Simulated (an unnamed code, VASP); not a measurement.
# B9C41 (B-doped (5,5) graphene nanotube bundle): VASP beside the unnamed code, part 2 of 2

Wanted: the spread between two codes on one cell, functional and k mesh. The cell is taken from a series of runs on this material, whose earlier steps may have relaxed, scaled, displaced or heated it; both programs get it as it stands.

VASP 6.6.1 and the unnamed code.

So far. Step 3 (VASP: single point, PBEsol, pair 1): The run ends at a pressure of -2.61 GPa, with forces up to 7.9 eV/Å.

## 5. The unnamed code: single point, PBEsol, pair 2

Level of this step: the unnamed code beside VASP: Kohn-Sham DFT, plane waves, PBEsol (unnamed code).

With cell and atoms fixed, the geometry can't cause a difference; cores, projectors, grids and the points listed under the comparison can.

The cell is taken from a series of runs on this material, whose earlier steps may have relaxed, scaled, displaced or heated it; both programs get it as it stands.

File input.yaml:

```yaml
crystal:
  lattice:
    - [10.08135, 0.0, 0.0]
    - [-5.04067, 8.7307, 0.0]
    - [0.0, 0.0, 12.7436]
  atoms:
    - { symbol: C, position: [0.3241, 0.0269, 0.07932] }
    - { symbol: C, position: [0.3427, 0.10967, 0.98443] }
    - { symbol: C, position: [0.32902, 0.24183, 0.9818] }
    - { symbol: C, position: [0.30837, 0.30329, 0.08046] }
    - { symbol: C, position: [0.22179, 0.37801, 0.08441] }
    - { symbol: C, position: [0.16721, 0.39592, 0.18472] }
    - { symbol: C, position: [0.02136, 0.43761, 0.97482] }
    - { symbol: B, position: [0.92924, 0.38436, 0.08787] }
    - { symbol: C, position: [0.78368, 0.22165, 0.09078] }
    - { symbol: C, position: [0.74215, 0.13278, 0.1872] }
    - { symbol: B, position: [0.64541, 0.95653, 0.98351] }
    - { symbol: C, position: [0.65125, 0.88458, 0.08897] }
    - { symbol: C, position: [0.66624, 0.75251, 0.08519] }
    - { symbol: C, position: [0.68951, 0.69273, 0.18451] }
    - { symbol: C, position: [0.75242, 0.59534, 0.18422] }
    - { symbol: B, position: [0.814, 0.57504, 0.08206] }
    - { symbol: C, position: [0.97344, 0.57942, 0.08814] }
    - { symbol: C, position: [0.05556, 0.64824, 0.18562] }
    - { symbol: C, position: [0.19047, 0.78929, 0.18309] }
    - { symbol: C, position: [0.24555, 0.86532, 0.0803] }
    - { symbol: C, position: [0.33844, 0.02877, 0.28461] }
    - { symbol: B, position: [0.35857, 0.11389, 0.18136] }
    - { symbol: C, position: [0.34876, 0.26188, 0.17726] }
    - { symbol: C, position: [0.32732, 0.31547, 0.27497] }
    - { symbol: C, position: [0.22979, 0.37837, 0.28212] }
    - { symbol: C, position: [0.16974, 0.39623, 0.38413] }
    - { symbol: C, position: [0.02968, 0.39846, 0.18266] }
    - { symbol: B, position: [0.93688, 0.38204, 0.28449] }
    - { symbol: C, position: [0.78863, 0.21352, 0.28403] }
    - { symbol: C, position: [0.74206, 0.13222, 0.38217] }
[... 64 atom lines left out ...]
    - { symbol: C, position: [0.76152, 0.60928, 0.97849] }
    - { symbol: C, position: [0.81528, 0.58393, 0.88322] }
    - { symbol: B, position: [0.96471, 0.57043, 0.88371] }
    - { symbol: C, position: [0.06398, 0.62151, 0.98981] }
    - { symbol: C, position: [0.19638, 0.77604, 0.98273] }
    - { symbol: C, position: [0.25262, 0.85372, 0.88422] }
kpoints:
  mp_grid: { grid: [2, 2, 1] }
hamiltonian:
  xc: pbesol
scf:
  occupations: { method: fermi_dirac, width: 0.05 }
output:
  forces: true
  stress: true
  populations: true
  dos:
    method: { smearing: { sigma: 0.08 } }
    de: 0.1
    projected: { site_lists: { B: [B], C: [C] } }
  eigenvalues: true
  write_density: true
  write_potential: true
  volumetric_format: npy
  elf: true
```

On the command line:

```console
dft run input.yaml --threads 4 --pin off --max-ram 8192MiB --backend cpu --events-out ev --progress --plain --runs-dir out
```

Numbers of over 12 decimals in the logs are rounded to 6 here.

Output:

```text
[...]
Crystal: 100 atoms, lattice volume = 1121.657 Å³
Basis set: ecut = 420 eV, 21883 PW (Γ), exchange–correlation on 144×144×180 points (8 copies of the dense FFT grid, shifted against one another)
Bands: 291, of which v1, the nominal top of the filled ones, is band 191 counted from 1 (190 counted from 0)
Symmetry: 1 space group operations
[...]
k-points: 4
[...]
k-point 2: bands = [... 187 lower, 3.1583, 3.2409, 3.2893, 3.4895, 3.5731, 3.9409, 4.0768, 4.2465, ... 96 higher]
  k-point 3: bands = [... 187 lower, 3.1598, 3.2909, 3.4777, 3.5622, 3.8601, 4.0991, 4.2196, 4.2690, ... 96 higher]
--- Löwdin populations: 100 sites ---
  site symbol       q [e]
     0      C      4.0396
     1      C      4.0346
     2      C      3.9405
     3      C      3.9272
     4      C      4.0320
     5      C      3.9462
     6      C      4.0320
     7      B      2.9291
[...]
96      B      2.8033
    97      C      4.0043
    98      C      3.9030
    99      C      4.0643
  spilling = 0.008559 (of n_electrons = 382.000000)
```

Run time: 72 s. Hardware: 4 threads of Arm Neoverse V2, shared host; peak memory 6 GiB.

## 6. VASP: single point, PBEsol, pair 2

The same cell, functional, mesh and smearing now go to VASP, with its own data sets.

File INCAR:

```
SYSTEM = B9C41
PREC = Accurate
ENCUT = 600
EDIFF = 1E-06
NELM = 120
ISMEAR = -1
SIGMA = 0.05
LREAL = Auto
ALGO = Normal
GGA = PS
NBANDS = 264
LORBIT = 11
LWAVE = .FALSE.
LCHARG = .FALSE.
ISIF = 2
LASPH = .TRUE.
GGA_COMPAT = .FALSE.
KPAR = 4
```

File POSCAR:

```
B9C41
1.0
   10.0813500000      0.0000000000      0.0000000000
   -5.0406700000      8.7307000000      0.0000000000
    0.0000000000      0.0000000000     12.7436000000
C B
82 18
Direct
    0.3241000000      0.0269000000      0.0793200000
    0.3427000000      0.1096700000      0.9844300000
    0.3290200000      0.2418300000      0.9818000000
    0.3083700000      0.3032900000      0.0804600000
    0.2217900000      0.3780100000      0.0844100000
    0.1672100000      0.3959200000      0.1847200000
    0.0213600000      0.4376100000      0.9748200000
    0.7836800000      0.2216500000      0.0907800000
    0.7421500000      0.1327800000      0.1872000000
    0.6512500000      0.8845800000      0.0889700000
    0.6662400000      0.7525100000      0.0851900000
    0.6895100000      0.6927300000      0.1845100000
    0.7524200000      0.5953400000      0.1842200000
    0.9734400000      0.5794200000      0.0881400000
    0.0555600000      0.6482400000      0.1856200000
    0.1904700000      0.7892900000      0.1830900000
    0.2455500000      0.8653200000      0.0803000000
    0.3384400000      0.0287700000      0.2846100000
    0.3487600000      0.2618800000      0.1772600000
    0.3273200000      0.3154700000      0.2749700000
    0.2297900000      0.3783700000      0.2821200000
    0.1697400000      0.3962300000      0.3841300000
    0.0296800000      0.3984600000      0.1826600000
    0.7886300000      0.2135200000      0.2840300000
    0.7420600000      0.1322200000      0.3821700000
    0.6755800000      0.9665200000      0.1865600000
    0.6666600000      0.8921900000      0.2850900000
    0.6713000000      0.7533000000      0.2848400000
    0.6921800000      0.6965400000      0.3853900000
    0.7641500000      0.6057500000      0.3889600000
[... 64 atom lines left out ...]
    0.9862600000      0.5576900000      0.6791000000
    0.3325500000      0.0272900000      0.8832700000
    0.1644500000      0.4082100000      0.9799100000
    0.0399500000      0.4492600000      0.7795400000
    0.7253400000      0.1430000000      0.9862400000
    0.9647100000      0.5704300000      0.8837100000
```

File KPOINTS:

```
Automatic mesh
0
Gamma
2 2 1
0 0 0
```

The projector-augmented-wave data sets are C and B (PBE family, release 64).

On the command line:

```console
mpirun -np 8 vasp_std
```

Output:

```text
[banner, memory and clock lines left out]
running    8 mpi-ranks, on    1 nodes
[...]
[... a notice as in an earlier step ...]

 [... a notice as in an earlier step ...]

 LDA part: xc-table for (Slater+PW92), standard interpolation
 POSCAR, INCAR and KPOINTS ok, starting setup
[...]
entering main loop
       N       E                     dE             d eps       ncg     rms          rms(c)
DAV:   1     0.191700089165E+04    0.19170E+04   -0.19800E+05  2112   0.146E+03
DAV:   2    -0.721857755275E+03   -0.26389E+04   -0.24804E+04  2632   0.300E+02
DAV:   3    -0.943434958934E+03   -0.22158E+03   -0.21720E+03  2496   0.842E+01
DAV:   4    -0.949909756931E+03   -0.64748E+01   -0.64389E+01  2640   0.154E+01
[...]
DAV:  17    -0.885139373331E+03   -0.22772E-05   -0.90914E-06  2352   0.678E-03    0.365E-03
DAV:  18    -0.885139375377E+03   -0.20465E-05   -0.28444E-06  1920   0.347E-03    0.149E-03
DAV:  19    -0.885139376025E+03   -0.64789E-06   -0.46848E-07  1560   0.146E-03
   1 F= -.88513938E+03 E0= -.88509388E+03  d E =-.909845E-01
```

OUTCAR, selected parts (step 6):

```text
  FREE ENERGIE OF THE ION-ELECTRON SYSTEM (eV)
  ---------------------------------------------------
  free  energy   TOTEN  =      -885.1393760254 eV

  energy  without entropy=     -885.0483915545  energy(sigma->0) =     -885.09388379
```

The run ends at a pressure of -1.37 GPa, with forces up to 0.058 eV/Å.

## 7. Comparison

Compared:

```csv
quantity,unnamed code,VASP,difference
pressure (GPa),-1.55,-1.37,-0.19
```

The largest component of a force difference here is 45 meV/Å. Where the cell holds vacuum, a pressure given here is an average over it and none of the material.

## 8. Outcome

- r.m.s. force difference (single point, PBEsol, pair 1): 1.2 % of the r.m.s. force
- r.m.s. force difference (single point, PBEsol, pair 2): 15 meV/Å

The r.m.s. force difference is 15 meV/Å (single point, PBEsol, pair 2), beyond the 12 meV/Å picked in this series as the mark of a large difference. What causes the difference of the single point, PBEsol, pair 2 pair stays open here. How closely two codes agree says nothing of how well the functional describes the real material.

[Lines on the potential files, build, host, timing and source positions are cut from VASP's logs without a mark.]

[Logs are printed without paths, hosts, clocks, repeated set-up lines and the standing remarks that a program may print on its own settings, such as how far it seeks lower states.]

[Hosts, paths, dates, database ids (printed as entryN), source tags and the programs' standing remarks are cut or masked in the printed files.]

[VASP runs that did not converge can be left out without a line of their own.]
